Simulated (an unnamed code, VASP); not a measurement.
# K3SBr (antiperovskite type (invented)): VASP beside the unnamed code

Wanted: the spread between two codes on one cell, functional and k mesh. The cell is generated by rule, not measured, and may not be a known phase. The cell is taken from a series of runs on this material, whose earlier steps may have relaxed, scaled, displaced or heated it; both programs get it as it stands.

Calculated with the unnamed code; plane waves, with VASP 6.6.1 beside it; PBE.

**1. The starting structure**

It takes space group Pm-3m (No. 221, cubic). Conventional cell: a = 5.994 Å, b = 5.994 Å, c = 5.994 Å, α = 90.00°, β = 90.00°, γ = 90.00°. Nearest to Br lie 12 K at 4.24 Å. Nearest to S lie 6 K at 3.00 Å. Nearest to K lie 2 S at 3.00 Å and 8 K at 4.24 Å and 4 Br at 4.24 Å. Farther neighbours and most contacts between anions are not listed.

**2. VASP: relaxation of cell and atoms, PBE**

The relaxed volume is the usual yardstick between codes: in a stiff, nearly cubic crystal its relative difference is about their pressure difference at one cell divided by the bulk modulus.

Lines of VASP's logs that name or quote its potential files are left out.

Contents of INCAR:

```
SYSTEM = K3SBr
PREC = Accurate
ENCUT = 500
EDIFF = 1E-07
NELM = 120
ISMEAR = 0
SIGMA = 0.02
LREAL = .FALSE.
ALGO = Normal
GGA = PE
NBANDS = 26
LORBIT = 11
LWAVE = .FALSE.
LCHARG = .FALSE.
ISIF = 3
IBRION = 2
NSW = 80
EDIFFG = -0.005
LASPH = .TRUE.
GGA_COMPAT = .FALSE.
NELMIN = 4
EFERMI = MIDGAP
KPAR = 2
```

Contents of POSCAR:

```
K3SBr
1.0
    5.9943750000      0.0000000000      0.0000000000
    0.0000000000      5.9943750000      0.0000000000
    0.0000000000      0.0000000000      5.9943750000
Br S K
1 1 3
Direct
    0.0000000000      0.0000000000      0.0000000000
    0.5000000834      0.5000000834      0.5000000834
    0.5000000834      0.5000000834      0.0000000000
    0.5000000834      0.0000000000      0.5000000834
    0.0000000000      0.5000000834      0.5000000834
```

Contents of KPOINTS:

```
Automatic mesh
0
Gamma
6 6 6
0 0 0
```

PAW data sets: Br, S and K_sv (PBE family, release 64).

The run is started by

```sh
> mpirun -np 2 vasp_std
```

Numbers of over 12 decimals in the logs are rounded to 6 here.

What it wrote:

```text
[banner, memory and clock lines left out]
running    2 mpi-ranks, on    1 nodes
 distrk:  each k-point on    1 cores,    2 groups
 distr:  one band on    1 cores,    1 groups

 POSCAR found type information on POSCAR BrS K
 POSCAR found :  3 types and       5 ions
 LDA part: xc-table for (Slater+PW92), standard interpolation
 POSCAR, INCAR and KPOINTS ok, starting setup
 FFT: planning ... GRIDC
 FFT: planning ... GRID_SOFT
 FFT: planning ... GRID
 WAVECAR not read
 entering main loop
       N       E                     dE             d eps       ncg     rms          rms(c)
DAV:   1     0.283312491733E+03    0.28331E+03   -0.17116E+04  1040   0.126E+03
DAV:   2     0.730753778487E+01   -0.27600E+03   -0.27180E+03  1334   0.332E+02
DAV:   3    -0.166512690941E+02   -0.23959E+02   -0.23915E+02  1536   0.803E+01
DAV:   4    -0.173682919807E+02   -0.71702E+00   -0.71554E+00  1530   0.145E+01
DAV:   5    -0.174074331500E+02   -0.39141E-01   -0.39138E-01  1528   0.229E+00    0.681E+00
DAV:   6    -0.152150732736E+02    0.21924E+01   -0.42507E+00  1080   0.750E+00    0.562E+00
DAV:   7    -0.149688082456E+02    0.24627E+00   -0.22958E+00  1232   0.474E+00    0.491E+00
DAV:   8    -0.149849301883E+02   -0.16122E-01   -0.33932E-01  1158   0.237E+00    0.118E+00
DAV:   9    -0.149824105698E+02    0.25196E-02   -0.90860E-02  1210   0.121E+00    0.468E-01
DAV:  10    -0.149886339706E+02   -0.62234E-02   -0.10874E-02  1270   0.452E-01    0.442E-01
DAV:  11    -0.149918151039E+02   -0.31811E-02   -0.46302E-03  1060   0.360E-01    0.804E-02
DAV:  12    -0.149918577883E+02   -0.42684E-04   -0.11414E-03  1394   0.934E-02    0.268E-02
DAV:  13    -0.149919242127E+02   -0.66424E-04   -0.13328E-04  1116   0.502E-02    0.174E-02
DAV:  14    -0.149919408078E+02   -0.16595E-04   -0.25567E-05  1320   0.251E-02    0.662E-03
DAV:  15    -0.149919404550E+02    0.35282E-06   -0.57794E-06  1280   0.884E-03    0.314E-03
DAV:  16    -0.149919405109E+02   -0.55929E-07   -0.11294E-06  1156   0.330E-03    0.107E-03
DAV:  17    -0.149919405542E+02   -0.43269E-07   -0.36491E-07  1122   0.200E-03
   1 F= -.14991941E+02 E0= -.14991941E+02  d E =-.149919E+02
 curvature:   0.00 expect dE= 0.000E+00 dE for cont linesearch  0.000E+00
 trial: gam= 0.00000 g(F)=  0.000E+00 g(S)=  0.182E-04 ort = 0.000E+00 (trialstep = 0.100E+01)
 search vector abs. value=  0.182E-04
 bond charge predicted
       N       E                     dE             d eps       ncg     rms          rms(c)
DAV:   1    -0.149920884730E+02   -0.14796E-03   -0.32092E-03  1074   0.418E-01    0.781E-02
DAV:   2    -0.149919853596E+02    0.10311E-03   -0.29580E-04  1384   0.117E-01    0.305E-02
DAV:   3    -0.149919593353E+02    0.26024E-04   -0.73184E-05  1502   0.526E-02    0.233E-02
DAV:   4    -0.149919571508E+02    0.21845E-05   -0.47983E-06  1634   0.741E-03    0.994E-03
DAV:   5    -0.149919549999E+02    0.21509E-05   -0.46051E-06  1764   0.944E-03    0.237E-03
DAV:   6    -0.149919547925E+02    0.20739E-06   -0.12555E-07   908   0.213E-03    0.118E-03
DAV:   7    -0.149919544434E+02    0.34913E-06   -0.19500E-08   538   0.962E-04    0.284E-04
DAV:   8    -0.149919543466E+02    0.96820E-07   -0.52485E-09   532   0.398E-04
   2 F= -.14991954E+02 E0= -.14991954E+02  d E =-.137924E-04
 trial-energy change:   -0.000014  1 .order   -0.000014   -0.000018   -0.000009
 step:   2.0542(harm=  2.0542)  dis= 0.00000  next Energy=   -14.991959 (dE=-0.187E-04)
 reached required accuracy - stopping structural energy minimisation
```

OUTCAR, selected parts (step 2):

```text
ion  position               nearest neighbor table
   1  0.000  0.000  0.000-
   2  0.500  0.500  0.500-   3 3.00   4 3.00   5 3.00   3 3.00   4 3.00   5 3.00
   3  0.500  0.500  0.000-   2 3.00   2 3.00
   4  0.500  0.000  0.500-   2 3.00   2 3.00
   5  0.000  0.500  0.500-   2 3.00   2 3.00

  LATTYP: Found a simple cubic cell.
 ALAT       =     5.9943750000

 Subroutine GETGRP returns: Found 48 space group operations
 (whereof 48 operations were pure point group operations)

The static configuration has the point symmetry O_h .

 Found     20 irreducible k-points:

   k-points           NKPTS =     20   k-points in BZ     NKDIM =     20   number of bands    NBANDS=     26

   dimension x,y,z NGX =    48 NGY =   48 NGZ =   48
   dimension x,y,z NGXF=    96 NGYF=   96 NGZF=   96

   ENCUT  =  500.0 eV  36.75 Ry    6.06 a.u.  10.93 10.93 10.93*2*pi/ulx,y,z

   NELECT =      40.0000    total number of electrons

 k-points in reciprocal lattice and weights: Automatic mesh
   0.00000000  0.00000000  0.00000000       0.005
   0.16666667  0.00000000  0.00000000       0.028
   0.33333333  0.00000000  0.00000000       0.028
   0.50000000  0.00000000  0.00000000       0.014
   0.16666667  0.16666667  0.00000000       0.056
   0.33333333  0.16666667  0.00000000       0.111
   0.50000000  0.16666667  0.00000000       0.056
   0.33333333  0.33333333  0.00000000       0.056
   0.50000000  0.33333333  0.00000000       0.056
[...]
0.50000000  0.50000000  0.33333333       0.028
   0.50000000  0.50000000  0.50000000       0.005

 average (electrostatic) potential at core
       1 -65.2771       2 -89.4621       3 -37.7097       4 -37.7097       5 -37.7097

 E-fermi :   0.1286

 k-point     1 :       0.0000    0.0000    0.0000
  band No.  band energies     occupation
    ...
     16      -2.5140      2.00000
     17      -2.5140      2.00000
     18      -0.7326      2.00000
     19      -0.7326      2.00000
     20      -0.7326      2.00000
     21       0.9898      0.00000
     22       3.1874      0.00000
     23       3.1874      0.00000
     24       4.0897      0.00000
     25       4.0897      0.00000
    ...

 k-point     2 :       0.1667    0.0000    0.0000
  band No.  band energies     occupation
    ...
     16      -2.5139      2.00000
     17      -2.5139      2.00000
     18      -0.9413      2.00000
     19      -0.7547      2.00000
     20      -0.7547      2.00000
     21       1.2472      0.00000
     22       3.2780      0.00000
     23       3.3215      0.00000
     24       4.1634      0.00000
     25       4.2042      0.00000
    ...

 k-point     3 :       0.3333    0.0000    0.0000
  band No.  band energies     occupation
    ...
     16      -2.5136      2.00000
     17      -2.5136      2.00000
     18      -1.2938      2.00000
     19      -0.7978      2.00000
     20      -0.7978      2.00000
     21       1.8411      0.00000
     22       3.2348      0.00000
     23       3.6726      0.00000
     24       4.3508      0.00000
     25       4.4721      0.00000
    ...

  Total        0.0128755      0.0128755      0.0128755     -0.0000000     -0.0000000      0.0000000
  in kB        0.0957037      0.0957037      0.0957037     -0.0000000     -0.0000000      0.0000000
  external PRESSURE =       0.0957037 kB  Pullay stress =       0.0000000 kB

  energy-cutoff  :      500.00
  volume of cell :      215.55
      direct lattice vectors                 reciprocal lattice vectors
     5.995826056  0.000000000 -0.000000000     0.166782690  0.000000000 -0.000000000
    -0.000000000  5.995826056 -0.000000000    -0.000000000  0.166782690  0.000000000
     0.000000000 -0.000000000  5.995826056     0.000000000  0.000000000  0.166782690

 POSITION                                       TOTAL-FORCE (eV/Angst)
 -----------------------------------------------------------------------------------
      0.00000      0.00000      0.00000         0.000000     -0.000000      0.000000
      2.99791      2.99791      2.99791        -0.000000      0.000000      0.000000
      2.99791      2.99791     -0.00000         0.000000     -0.000000      0.000000
      2.99791     -0.00000      2.99791        -0.000000      0.000000      0.000000
      0.00000      2.99791      2.99791        -0.000000      0.000000      0.000000
 -----------------------------------------------------------------------------------
    total drift:                               -0.001078     -0.001078     -0.001078

  FREE ENERGIE OF THE ION-ELECTRON SYSTEM (eV)
  ---------------------------------------------------
  free  energy   TOTEN  =       -14.9919543466 eV

  energy  without entropy=      -14.9919543466  energy(sigma->0) =      -14.99195435

 reached required accuracy - stopping structural energy minimisation

 total charge
# of ion       s       p       d       tot
------------------------------------------
    1        1.601   3.239   0.000   4.840
    2        1.317   2.430   0.000   3.746
    3        1.962   5.578   0.029   7.569
    4        1.962   5.578   0.029   7.569
    5        1.962   5.578   0.029   7.569
--------------------------------------------------
tot          8.805  22.401   0.087  31.293

[... 3 further parts left out ...]
```

The gap is read on the k-mesh alone, so it is an upper bound where the band edges lie off the mesh. The run keeps the 48 symmetry operations of its start, so it cannot find a distortion of lower symmetry.

**3. The unnamed code: relaxation of cell and atoms, PBE**

The unnamed code runs on its default PAW (the set named soft_2) files.

The same cell, functional, mesh and smearing now go to the unnamed code, which takes its cutoff from its data sets.

Contents of input.yaml:

```yaml
crystal:
  lattice:
    - [5.9943754532, 0.0, 0.0]
    - [0.0, 5.9943754532, 0.0]
    - [0.0, 0.0, 5.9943754532]
  atoms:
    - { symbol: Br, position: [0.0, 0.0, 0.0] }
    - { symbol: S, position: [0.5, 0.5, 0.5] }
    - { symbol: K, position: [0.5, 0.5, 0.0] }
    - { symbol: K, position: [0.5, 0.0, 0.5] }
    - { symbol: K, position: [0.0, 0.5, 0.5] }
kpoints:
  mp_grid: { grid: [6, 6, 6] }
hamiltonian:
  xc: pbe
scf:
  occupations: { method: gaussian, width: 0.02 }
output:
  forces: true
  stress: true
  eigenvalues: true
  write_density: true
  write_potential: true
  elf: true
  volumetric_format: npy
relax:
  adjacent_minimum: "off"
  f_tol: 0.005
  max_steps: 80
  cell: { stress_tol: 0.05 }
```

The run is started by

```sh
> dft run input.yaml --threads 4 --pin off --max-ram 9216MiB --backend cpu --events-out ev --progress --plain --runs-dir out
```

What it wrote:

```text
Engine: dft, aarch64-unknown-linux-gnu
Pseudopotentials: kind: paw
Pseudopotential: Br, paw, valence charge 7, recommended cutoff 420 eV (normal), Br.paw
Pseudopotential: S, paw, valence charge 6, recommended cutoff 420 eV (normal), S.paw
Pseudopotential: K, paw, valence charge 9, recommended cutoff 420 eV (normal), K.paw
Functional definition: PBE
  parameter kappa = 0.804
  parameter beta = 0.066725
  exchange = pbe_x(kappa = kappa, mu = beta*pi^2/3)
  correlation = pbe_c(beta = beta)
Crystal: 5 atoms, lattice volume = 215.393 Å³
Basis set: ecut = 420 eV, 4169 PW (Γ), exchange–correlation on 90×90×90 points (8 copies of the dense FFT grid, shifted against one another)
Bands: 25, of which v1, the nominal top of the filled ones, is band 20 counted from 1 (19 counted from 0)
Symmetry: 48 space group operations
Space group: Pm-3m (ITA 221), of the structure as read, at distance tolerance 6.0e-5 Å
k-points: 20 of 216
Non-local potential: Br, projectors of the file, l = 0: 2, l = 1: 2, l = 2: 2
Non-local potential: S, projectors of the file, l = 0: 2, l = 1: 2, l = 2: 2
Non-local potential: K, projectors of the file, l = 0: 3, l = 1: 2, l = 2: 2
PAW form: soft (Blöchl's): semilocal exchange-correlation on the pseudo side does not see the compensation charge
PAW one-centre angular grid: Br, 110 points (default); XC on 64 Gauss nodes
PAW one-centre angular grid: S, 110 points (default); XC on 64 Gauss nodes
PAW one-centre angular grid: K, 110 points (default); XC on 64 Gauss nodes
Initial density: superposition of atomic densities (neutral atoms: chi_scale 0, normalization atom), corrected by the library's trained network
Initial wavefunctions: pseudopotential atomic-orbital guess
Functional: x = pbe(κ = 0.804, μ = 0.219515), c = pbe(β = 0.066725)
SCF iter   1: F=—  HF=-8304.716081 eV  |F-HF|=—  |Δ(HF+E_count)|=         —  Δρ=1.28e-3  dr2=1.13e-2  ethr=1.77e-3  ⟨swp⟩=8.2  Hψ=2733  notcnv=0
preconditioner: auto → Resta (q_TF=auto, 2.061 Å⁻¹)  ε∞=2.3  [insulator: Δε(μ)=1.693 eV  Ē_g=13.183 eV  σ=0.020 eV  W_gap=1.00  n_scr=26 (ndim 8)  ℏωp=14.8 eV  f_vac=0.162  D(μ)=0.00/eV (n_scr^D=0)  ε∞_Penn≈2.3]
SCF iter   2: F=—  HF=-8304.711729 eV  |F-HF|=—  |Δ(HF+E_count)|=   4.35e-3  Δρ=3.63e-4  dr2=7.37e-4  ethr=2.82e-5  ⟨swp⟩=2.6  Hψ=1097  notcnv=0  defer=20
SCF iter   3: F=—  HF=-8304.711713 eV  |F-HF|=—  |Δ(HF+E_count)|=   1.57e-5  Δρ=1.95e-4  dr2=2.40e-4  ethr=1.84e-6  ⟨swp⟩=1.9  Hψ=523  notcnv=0  defer=20
SCF iter   4: F=—  HF=-8304.711765 eV  |F-HF|=—  |Δ(HF+E_count)|=   5.21e-5  Δρ=4.93e-5  dr2=9.68e-6  ethr=6.00e-7  ⟨swp⟩=2.0  Hψ=890  notcnv=0  defer=20
SCF iter   5: F=—  HF=-8304.711582 eV  |F-HF|=—  |Δ(HF+E_count)|=   1.84e-4  Δρ=2.01e-5  dr2=1.50e-6  ethr=2.42e-8  ⟨swp⟩=2.0  Hψ=620  notcnv=0  defer=20
SCF iter   6: F=-8304.711583 eV  HF=-8304.711582 eV  |F-HF|=9.78e-8  |Δ(HF+E_count)|=   6.29e-7  Δρ=3.60e-6  dr2=4.82e-8  ethr=2.50e-10  ⟨swp⟩=12.2  Hψ=4029  notcnv=0
SCF 1 converged in 6 iterations: F = -8304.711583 eV  dr2 = 4.82e-8
  greatest PAW one-centre occupation: 0.987 electrons in one spin orbital (limit 2), on the K atom at site 3 (counted from 0), in its partial waves of l = 0
relax step   1: F+E_penalty+E_count = -8304.71158252 eV  Δ(F+E_penalty+E_count) = +0.000e0 eV  max|allowed force component| = 1.343e-28 eV/Å  Δτ_max = 0.0000 Å  P = -0.003 GPa  Ω = 215.393 Å³  (6 SCF iters, dr2 threshold 1.00e-7 eV, accepted)
Initial density: handed on by an earlier stage of this run
Initial wavefunctions: pseudopotential atomic-orbital guess (no wavefunctions were taken with the density)
iter 1 solved again at ethr=5.65e-7 eV; its pass at ethr=3.10e-3 eV (dr2=2.26e-4 eV) is discarded
SCF iter   1: F=—  HF=-8304.711762 eV  |F-HF|=—  |Δ(HF+E_count)|=         —  Δρ=3.87e-6  dr2=6.02e-8  ethr=5.65e-7  ⟨swp⟩=3.0  Hψ=4031  notcnv=0
eigensolver tolerance schedule: the retry pair's looser diagonalisation over-reported the residual by 3754.33 of it (diagonalisation noise at 2.17 of the residual, at the tolerance the schedule requests for it); recorded, not acted on — ethr = c·dr2/N_el stays at c = 1.0e-1
preconditioner: auto → Resta (q_TF=auto, 2.061 Å⁻¹)  ε∞=2.3  [insulator: Δε(μ)=1.726 eV  Ē_g=13.181 eV  σ=0.020 eV  W_gap=1.00  n_scr=26 (ndim 8)  ℏωp=14.8 eV  f_vac=0.162  D(μ)=0.00/eV (n_scr^D=0)  ε∞_Penn≈2.3]
SCF iter   2: F=—  HF=-8304.711582 eV  |F-HF|=—  |Δ(HF+E_count)|=   1.79e-4  Δρ=2.41e-6  dr2=1.79e-8  ethr=1.51e-10  ⟨swp⟩=3.6  Hψ=1280  notcnv=0
SCF iter   3: F=—  HF=-8304.711583 eV  |F-HF|=—  |Δ(HF+E_count)|=   3.81e-8  Δρ=1.25e-6  dr2=5.71e-9  ethr=4.48e-11  ⟨swp⟩=2.0  Hψ=620  notcnv=0
SCF iter   4: F=—  HF=-8304.711583 eV  |F-HF|=—  |Δ(HF+E_count)|=   2.47e-8  Δρ=3.52e-7  dr2=2.84e-10  ethr=1.43e-11  ⟨swp⟩=2.0  Hψ=834  notcnv=0
SCF iter   5: F=-8304.711583 eV  HF=-8304.711583 eV  |F-HF|=5.46e-11  |Δ(HF+E_count)|=  4.47e-10  Δρ=1.41e-7  dr2=2.91e-11  ethr=1.00e-12  ⟨swp⟩=6.8  Hψ=2430  notcnv=0
SCF 2 converged in 5 iterations: F = -8304.711583 eV  dr2 = 2.91e-11
  greatest PAW one-centre occupation: 0.987 electrons in one spin orbital (limit 2), on the K atom at site 4 (counted from 0), in its partial waves of l = 0
relax step   2: F+E_penalty+E_count = -8304.71158255 eV  Δ(F+E_penalty+E_count) = -2.625e-8 eV  max|allowed force component| = 1.491e-28 eV/Å  Δτ_max = 0.0000 Å  P = -0.003 GPa  Ω = 215.393 Å³  stress off target by 2.51e-3 GPa  SCF on the basis re-selected at this cell (its energy is not comparable with the rows above)  (5 SCF iters)
basis re-selected at this cell: Δ(F+E_penalty+E_count) = -2.625e-8 eV, ΔP = +0.000 GPa vs the last step (what re-selecting the basis moved, of the pressure what is left beyond the Pulay correction that the steps carried, after the strain that the cell walked since its last selection, with what the two solves' SCF thresholds leave and, on support functions, any second-order correction that the steps lacked; it is no m [...]
SCF converged after 5 iterations
Free energy (F): -8304.711583 eV
Harris-Foulkes:  -8304.711583 eV  (|F-HF|=5.46e-11)
Internal energy: -8304.711583 eV  (E = F + TS)
E sigma→0 (E₀):  -8304.711583 eV
Fermi energy:    2.465400 eV
--- Per-component energies (eV) ---
  E_band       = -411.970856
  E_kinetic    = 1002.797840
  E_local      = -2524.350268  (includes V_loc(G=0)·N_el)
  E_nonlocal   = 136.274719
  E_hartree    = 881.690319
  E_xc         = -768.164697
  E_vxc        = -686.946498  (∫ρ·V_xc dr)
  E_paw        = -5192.427160  (= ΣΔE_a)
  E_vpaw       = -103.127227  (= ΣTr[D̂ρ^β])
  E_aug_tail   = -0.000009  (compensation charges beyond the density's cutoff)
  E_ewald      = -1840.532326
  E_smearing   = -0.000000  (= −TS)
  E_closure    = 0.000000  (closes the sum)
  Σ components = -8304.711583   (vs F -8304.711583, Δ=0.00e0)
--- Forces (eV/Å), atoms counted from 1 ---
  atom   1  Br    -0.00000000     0.00000000    -0.00000000
  atom   2  S      0.00000000     0.00000000     0.00000000
  atom   3  K      0.00000000     0.00000000    -0.00000000
  atom   4  K      0.00000000    -0.00000000     0.00000000
  atom   5  K      0.00000000    -0.00000000     0.00000000
  max |Σ_I F_I| component: 7.21e-28 eV/Å
--- Stress (GPa, compression-positive) ---
       -0.002511      -0.000000       0.000000
       -0.000000      -0.002511       0.000000
        0.000000       0.000000      -0.002511
  P = ⅓ Tr σ = -0.0025 GPa (-0.025 kbar)
--- Band table (eV; the first three rows and the last of 20) ---
  k-point 0: bands = [... 16 lower, -0.1780, 1.6023, 1.6023, 1.6023, 3.3282, 5.5255, 5.5255, 6.4254, ... 1 higher]
  k-point 1: bands = [... 16 lower, -0.1779, 1.3936, 1.5802, 1.5802, 3.5856, 5.6163, 5.6596, 6.4988, ... 1 higher]
  k-point 2: bands = [... 16 lower, -0.1778, 1.0408, 1.5371, 1.5371, 4.1795, 5.5736, 6.0104, 6.6854, ... 1 higher]
  k-point 19: bands = [... 16 lower, -0.2689, 0.8062, 0.8062, 0.8062, 6.2251, 6.2770, 6.2770, 6.2770, ... 1 higher]
--- Relaxed structure (1 steps of the walk, 1 accepted, 1 SCFs on fresh bases) ---
  F+E_penalty+E_count = -8304.71158255 eV   max|allowed force component| = 1.491e-28 eV/Å   (the final SCF, on the basis selected at the relaxed cell)
  cell:  # Å, volume = 215.3931 Å³
    - [5.9943754532, 0.0, 0.0]
    - [0.0, 5.9943754532, 0.0]
    - [0.0, 0.0, 5.9943754532]
  atoms:
    - { symbol: Br, position: [0.0, 0.0, 0.0] }
    - { symbol: S, position: [0.500000, 0.500000, 0.500000] }
    - { symbol: K, position: [0.500000, 0.500000, 0.0] }
    - { symbol: K, position: [0.500000, 0.0, 0.500000] }
    - { symbol: K, position: [0.0, 0.500000, 0.500000] }
```

Wall time 3.7 s (4 threads of Arm Neoverse V2, shared host); peak memory 0.55 GiB.

**4. Side by side**

Known differences besides the potentials themselves: the cutoff is 420 eV in the unnamed code and 500 eV in VASP; the unnamed code adds a Pulay correction to the stress that steers its cell, VASP none. Total energies have different zeros and are not compared.

Both answers:

```csv
quantity,unnamed code,VASP,difference
volume (Å³),215.39,215.55,-0.07 %
"edge a after relaxation, in the typed setting (Å)",5.994,5.996,-0.02 %
```

**5. What came out**

```json
{"difference in volume (relaxation of cell and atoms, PBE)": "-0.073 %"}
```

What this shows: The difference in volume is -0.073 % (relaxation of cell and atoms, PBE), within the 1.2 % picked in this series as the mark of a large difference, as far as the stopping tolerances let one tell. 2 further pairs of this series are not shown here. How closely two codes agree says nothing of how well the functional describes the real material.

[Lines on the potential files, build, host, timing and source positions are cut from VASP's logs without a mark.]

[Logs are printed without paths, hosts, clocks, repeated set-up lines and the standing remarks that a program may print on its own settings, such as how far it seeks lower states.]

[Hosts, paths, dates, database ids (printed as entryN), source tags and the programs' standing remarks are cut or masked in the printed files.]

[VASP runs that did not converge can be left out without a line of their own.]
